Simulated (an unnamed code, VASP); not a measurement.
# Hf3C2F2: VASP beside the unnamed code

One calculation is typed for both programs; each brings its own data sets. How far apart do they land? Of the first pair: The structure shown is the start of the unnamed-code relaxation below; VASP solves that cell, so the two are compared at the walk's first step.

Program: the unnamed code. Level of theory: plane waves, with VASP 6.6.1 beside it; LDA. Results are calculated unless marked as measured.

**1. Starting point**

The cell holds 7 atoms: 2 F, 3 Hf and 2 C. Its edges and angles: a = 3.250 Å, b = 3.250 Å, c = 22.300 Å, α = 90.0°, β = 90.0°, γ = 120.0°. It derives from Hf3C2. Kind MXene sheet; termination F; lattice typed, then relaxed in the plane. Vacuum lies along c.

**2. The unnamed code: relaxation, LDA**

The unnamed code runs on its default PAW (the set named soft_2) files.

The two programs are compared at the cell with which this relaxation starts, whose forces are those of its first step.

input.yaml

```yaml
crystal:
  lattice:
    - [3.25, 0.0, 0.0]
    - [-1.625, 2.8145825623, 0.0]
    - [0.0, 0.0, 22.3]
  atoms:
    - { symbol: F, position: [0.666666667, 0.333333333, 0.66367713] }
    - { symbol: Hf, position: [0.333333333, 0.666666667, 0.607623318] }
    - { symbol: C, position: [0.0, 0.0, 0.553811659] }
    - { symbol: Hf, position: [0.666666667, 0.333333333, 0.5] }
    - { symbol: C, position: [0.333333333, 0.666666667, 0.446188341] }
    - { symbol: Hf, position: [0.0, 0.0, 0.392376682] }
    - { symbol: F, position: [0.666666667, 0.333333333, 0.33632287] }
kpoints:
  mp_grid: { grid: [12, 12, 1] }
scf:
  occupations: { method: fermi_dirac, width: 0.05 }
  n_extra_bands: 8
hamiltonian:
  xc: lda
  pseudopotentials: { kind: paw }
output:
  forces: true
  write_potential: true
  volumetric_format: []
relax:
  f_tol: 0.03
  max_steps: 45
  cell: { fix: [c, alpha, beta] }
```

The run is started by

```
$ dft run input.yaml --threads 8 --pin off --max-ram 12288MiB --backend cpu --events-out ev --progress --plain --runs-dir out
```

Numbers of over 12 decimals in the logs are rounded to 6 here.

Output:

```text
scf.n_extra_bands = 8 over 50 filled bands (N_el = 100.0): the run solves 58 bands
Engine: dft, aarch64-unknown-linux-gnu
Pseudopotentials: kind: paw
Pseudopotential: F, paw, valence charge 7, recommended cutoff 420 eV (normal), F.paw
Pseudopotential: Hf, paw, valence charge 26, recommended cutoff 420 eV (normal), Hf.paw
Pseudopotential: C, paw, valence charge 4, recommended cutoff 420 eV (normal), C.paw
Functional definition: SPW92
  exchange = slater_x
  correlation = pw_c
Crystal: 7 atoms, lattice volume = 203.987 Å³
Basis set: ecut = 420 eV, 4035 PW (Γ)
Bands: 58, of which v1, the nominal top of the filled ones, is band 50 counted from 1 (49 counted from 0)
Symmetry: 12 space group operations
Space group: P-3m1 (ITA 164), of the structure as read, at distance tolerance 5.9e-5 Å
k-points: 19 of 144
Non-local potential: F, projectors of the file, l = 0: 2, l = 1: 2, l = 2: 1
Non-local potential: Hf, projectors of the file, l = 0: 3, l = 1: 2, l = 2: 2, l = 3: 3
Non-local potential: C, projectors of the file, l = 0: 2, l = 1: 2, l = 2: 1
PAW form: soft (Blöchl's): semilocal exchange-correlation on the pseudo side does not see the compensation charge
PAW frozen core: F, regenerated for the run's functional, and the local potential with it (the file was generated under x = pbe(κ = 0.804, μ = 0.219515), c = pbe(β = 0.066725))
PAW frozen core: Hf, regenerated for the run's functional, and the local potential with it (the file was generated under x = pbe(κ = 0.804, μ = 0.219515), c = pbe(β = 0.066725))
PAW frozen core: C, regenerated for the run's functional, and the local potential with it (the file was generated under x = pbe(κ = 0.804, μ = 0.219515), c = pbe(β = 0.066725))
PAW one-centre angular grid: F, 110 points (default); XC on 64 Gauss nodes
PAW one-centre angular grid: Hf, 590 points (default); XC on 64 Gauss nodes
PAW one-centre angular grid: C, 110 points (default); XC on 64 Gauss nodes
Initial density: superposition of atomic densities (neutral atoms: chi_scale 0, normalization atom), corrected by the library's trained network
Initial wavefunctions: pseudopotential atomic-orbital guess
Functional: x = slater, c = lda
SCF iter   1: F=—  HF=-48511.490801 eV  |F-HF|=—  |Δ(HF+E_count)|=         —  Δρ=9.55e-3  dr2=3.02e-1  ethr=1.77e-3  ⟨swp⟩=7.2  Hψ=4669  notcnv=0  defer=8
preconditioner: auto → LDOS  [metal: Δε(μ)=0.070 eV  Ē_g=17.247 eV  σ=0.050 eV  W_gap=0.31  n_scr=58 (ndim 8)  ℏωp=25.2 eV  f_vac=0.594  D(μ)=1.54/eV (n_scr^D=8)  β→1.0]
SCF iter   2: F=—  HF=-48511.455095 eV  |F-HF|=—  |Δ(HF+E_count)|=   3.57e-2  Δρ=7.56e-3  dr2=7.27e-2  ethr=3.02e-4  ⟨swp⟩=3.9  Hψ=2301  notcnv=0  defer=24
SCF iter   3: F=—  HF=-48511.436575 eV  |F-HF|=—  |Δ(HF+E_count)|=   1.85e-2  Δρ=2.02e-3  dr2=5.58e-3  ethr=7.27e-5  ⟨swp⟩=2.5  Hψ=1981  notcnv=0  defer=23
SCF iter   4: F=—  HF=-48511.434400 eV  |F-HF|=—  |Δ(HF+E_count)|=   2.18e-3  Δρ=3.78e-4  dr2=2.55e-4  ethr=5.58e-6  ⟨swp⟩=3.3  Hψ=2518  notcnv=0  defer=22
SCF iter   5: F=—  HF=-48511.434329 eV  |F-HF|=—  |Δ(HF+E_count)|=   7.09e-5  Δρ=1.00e-4  dr2=1.27e-5  ethr=2.55e-7  ⟨swp⟩=2.7  Hψ=2259  notcnv=0  defer=22
SCF iter   6: F=—  HF=-48511.434186 eV  |F-HF|=—  |Δ(HF+E_count)|=   1.44e-4  Δρ=3.68e-5  dr2=2.00e-6  ethr=1.27e-8  ⟨swp⟩=2.7  Hψ=2247  notcnv=0  defer=22
SCF iter   7: F=—  HF=-48511.434186 eV  |F-HF|=—  |Δ(HF+E_count)|=   1.31e-7  Δρ=1.11e-5  dr2=2.10e-7  ethr=2.00e-9  ⟨swp⟩=2.5  Hψ=2061  notcnv=0  defer=22
SCF iter   8: F=-48511.434186 eV  HF=-48511.434186 eV  |F-HF|=2.27e-8  |Δ(HF+E_count)|=   2.06e-7  Δρ=3.76e-6  dr2=2.50e-8  ethr=1.00e-10  ⟨swp⟩=12.8  Hψ=10927  notcnv=0
SCF 1 converged in 8 iterations: F = -48511.434186 eV  dr2 = 2.50e-8
  greatest PAW one-centre occupation: 0.998 electrons in one spin orbital (limit 2), on the Hf atom at site 5 (counted from 0), in its partial waves of l = 3
relax step   1: F+E_penalty+E_count = -48511.43418595 eV  Δ(F+E_penalty+E_count) = +0.000e0 eV  max|allowed force component| = 2.721e0 eV/Å  Δτ_max = 0.0000 Å  P = +1.879 GPa  Ω = 203.987 Å³  fix = [c, alpha, beta]  reactions: c +4.418 GPa  (8 SCF iters, dr2 threshold 1.00e-7 eV, accepted)
Crystal: 7 atoms, lattice volume = 200.940 Å³
Basis set: ecut = 420 eV, 3999 PW (Γ)
Initial density: handed on by an earlier stage of this run
Initial wavefunctions: those handed on with the density
iter 1 solved again at ethr=2.68e-3 eV; its pass at ethr=3.10e-3 eV (dr2=2.68e0 eV) is discarded
SCF iter   1: F=—  HF=-48512.310511 eV  |F-HF|=—  |Δ(HF+E_count)|=         —  Δρ=1.83e-2  dr2=2.68e0  ethr=2.68e-3  ⟨swp⟩=1.3  Hψ=5504  notcnv=0
preconditioner: auto → LDOS  [metal: Δε(μ)=0.063 eV  Ē_g=17.104 eV  σ=0.050 eV  W_gap=0.30  n_scr=58 (ndim 8)  ℏωp=25.4 eV  f_vac=0.580  D(μ)=2.45/eV (n_scr^D=10)  β→1.0]
[...]
SCF iter   1: F=—  HF=-48511.884209 eV  |F-HF|=—  |Δ(HF+E_count)|=         —  Δρ=4.71e-5  dr2=7.62e-7  ethr=6.63e-8  ⟨swp⟩=7.2  Hψ=8704  notcnv=0
preconditioner: auto → LDOS  [metal: Δε(μ)=0.089 eV  Ē_g=17.251 eV  σ=0.050 eV  W_gap=0.41  n_scr=58 (ndim 8)  ℏωp=25.3 eV  f_vac=0.586  D(μ)=1.84/eV (n_scr^D=8)  β→1.0]
SCF iter   2: F=—  HF=-48511.884070 eV  |F-HF|=—  |Δ(HF+E_count)|=   1.39e-4  Δρ=2.79e-5  dr2=9.20e-7  ethr=7.62e-10  ⟨swp⟩=3.2  Hψ=2710  notcnv=0
SCF iter   3: F=—  HF=-48511.884070 eV  |F-HF|=—  |Δ(HF+E_count)|=   3.46e-7  Δρ=5.82e-6  dr2=7.14e-8  ethr=7.62e-10  ⟨swp⟩=2.2  Hψ=2059  notcnv=0
SCF iter   4: F=—  HF=-48511.884070 eV  |F-HF|=—  |Δ(HF+E_count)|=   4.08e-8  Δρ=2.50e-6  dr2=7.44e-9  ethr=7.14e-11  ⟨swp⟩=2.4  Hψ=2163  notcnv=0
SCF iter   5: F=—  HF=-48511.884070 eV  |F-HF|=—  |Δ(HF+E_count)|=   3.14e-9  Δρ=2.94e-7  dr2=1.42e-10  ethr=7.44e-12  ⟨swp⟩=3.1  Hψ=2595  notcnv=0
SCF iter   6: F=-48511.884070 eV  HF=-48511.884070 eV  |F-HF|=0.00e0  |Δ(HF+E_count)|=    0.00e0  Δρ=1.18e-7  dr2=4.38e-11  ethr=1.00e-12  ⟨swp⟩=11.1  Hψ=8080  notcnv=0
SCF 6 converged in 6 iterations: F = -48511.884070 eV  dr2 = 4.38e-11
relax step   6: F+E_penalty+E_count = -48511.88406988 eV  Δ(F+E_penalty+E_count) = +2.203e-3 eV  max|allowed force component| = 8.514e-3 eV/Å  Δτ_max = 0.0000 Å  P = +0.007 GPa  Ω = 202.480 Å³  fix = [c, alpha, beta]  reactions: c +0.005 GPa  stress off target by 7.77e-3 GPa on what of the cell is left free  SCF on the basis re-selected at this cell (its energy is not comparable with the rows above)  (6 SCF iters)
basis re-selected at this cell: Δ(F+E_penalty+E_count) = +2.203e-3 eV, ΔP = -0.025 GPa vs the last step (what re-selecting the basis moved, of the pressure what is left beyond the Pulay correction that the steps carried, after the strain that the cell walked since its last selection, with what the two solves' SCF thresholds leave and, on support functions, any second-order correction that the steps lacked; it is no m [...]
WARN: The output density's exchange-correlation potential varies sharply where the density is thin. Do not read a vacuum level from v_tot or v_xc, or from such a field of the output density. On a cell that repeats whose density bears no net charge and no dipole along the vacuum's axis use v_es (v_loc + v_h of the components); under efield.dipole_correction with no amplitude use v_es + v_field, which holds any externa [...]
SCF converged after 6 iterations
Free energy (F): -48511.884070 eV
Harris-Foulkes:  -48511.884070 eV  (|F-HF|=0.00e0)
Internal energy: -48511.869421 eV  (E = F + TS)
E sigma→0 (E₀):  -48511.876745 eV
Entropy (-TS):   -0.014649 eV (-2.093 meV/atom)
Fermi energy:    6.122591 eV
--- Per-component energies (eV) ---
  E_band       = -1137.257257
  E_kinetic    = 1871.107720
  E_local      = -165561.204028  (includes V_loc(G=0)·N_el)
  E_nonlocal   = -3488.520917
  E_hartree    = 81537.693192
  E_xc         = -1149.085695
  E_vxc        = -1127.095835  (∫ρ·V_xc dr)
  E_paw        = -20616.686681  (= ΣΔE_a)
  E_vpaw       = 4093.063685  (= ΣTr[D̂ρ^β])
  E_aug_tail   = 0.004072  (compensation charges beyond the density's cutoff)
  E_ewald      = 58887.099021
  E_core_change = 7.723896  (= ΣΔE_core)
  E_smearing   = -0.014649  (= −TS)
  E_closure    = -0.000000  (closes the sum)
  Σ components = -48511.884070   (vs F -48511.884070, Δ=0.00e0)
--- Forces (eV/Å), atoms counted from 1 ---
  atom   1  F     -0.00000000     0.00000000     0.00519841
  atom   2  Hf     0.00000000    -0.00000000    -0.00851370
  atom   3  C     -0.00000000     0.00000000     0.00437081
  atom   4  Hf     0.00000000     0.00000000     0.00000000
  atom   5  C     -0.00000000    -0.00000000    -0.00437081
  atom   6  Hf     0.00000000     0.00000000     0.00851370
  atom   7  F      0.00000000    -0.00000000    -0.00519841
  max |Σ_I F_I| component: 1.85e-17 eV/Å
--- Stress (GPa, compression-positive) ---
        0.007774       0.000000       0.000000
        0.000000       0.007774      -0.000000
        0.000000      -0.000000       0.004788
  P = ⅓ Tr σ = 0.0068 GPa (0.068 kbar)
--- Band table (eV; the first three rows and the last of 19) ---
  k-point 0: bands = [... 46 lower, 2.8584, 3.5757, 3.5757, 6.2871, 6.2871, 6.6134, 7.0929, 7.3229, ... 4 higher]
  k-point 1: bands = [... 46 lower, 2.9016, 3.2343, 3.5163, 5.9443, 6.4657, 6.6326, 7.1073, 7.4444, ... 4 higher]
  k-point 2: bands = [... 46 lower, 2.5560, 2.8589, 3.4036, 5.2459, 6.5679, 6.9714, 7.3831, 7.7739, ... 4 higher]
  k-point 18: bands = [... 46 lower, 2.0366, 2.5282, 2.5282, 7.0941, 7.0941, 7.6038, 8.2005, 8.2005, ... 4 higher]
--- Relaxed structure (5 steps of the walk, 5 accepted, 1 SCFs on fresh bases) ---
  F+E_penalty+E_count = -48511.88406988 eV   max|allowed force component| = 8.514e-3 eV/Å   (the final SCF, on the basis selected at the relaxed cell)
  cell:  # Å, volume = 202.4797 Å³
    - [3.237972, 0.0, 0.0]
    - [-1.618986, 2.804166, 0.0]
    - [0.0, 0.0, 22.3]
  atoms:
    - { symbol: F, position: [0.666667, 0.333333, 0.669170] }
    - { symbol: Hf, position: [0.333333, 0.666667, 0.611158] }
    - { symbol: C, position: [1.208406012348991e-17, -2.907726968487035e-17, 0.561742] }
    - { symbol: Hf, position: [0.666667, 0.333333, 0.5] }
    - { symbol: C, position: [0.333333, 0.666667, 0.438258] }
    - { symbol: Hf, position: [1.2084060123489907e-17, -2.907726968487036e-17, 0.388842] }
    - { symbol: F, position: [0.666667, 0.333333, 0.330830] }
```

The job ended after 20 s (8 threads of Arm Neoverse N1, shared host; peak memory 0.93 GiB).

Reading the cycles: dr2 is the Hartree energy of the density residual (eV), the measure of convergence; HF is the Harris–Foulkes estimate of the energy, which meets the free energy F at convergence.

[end of part 1 of 2]

[Lines on the potential files, build, host, timing and source positions are cut from VASP's logs without a mark.]

[Logs are printed without paths, hosts, clocks, repeated set-up lines and the standing remarks that a program may print on its own settings, such as how far it seeks lower states.]

[Hosts, paths, dates, database ids (printed as entryN), source tags and the programs' standing remarks are cut or masked in the printed files.]

[VASP runs that did not converge can be left out without a line of their own.]
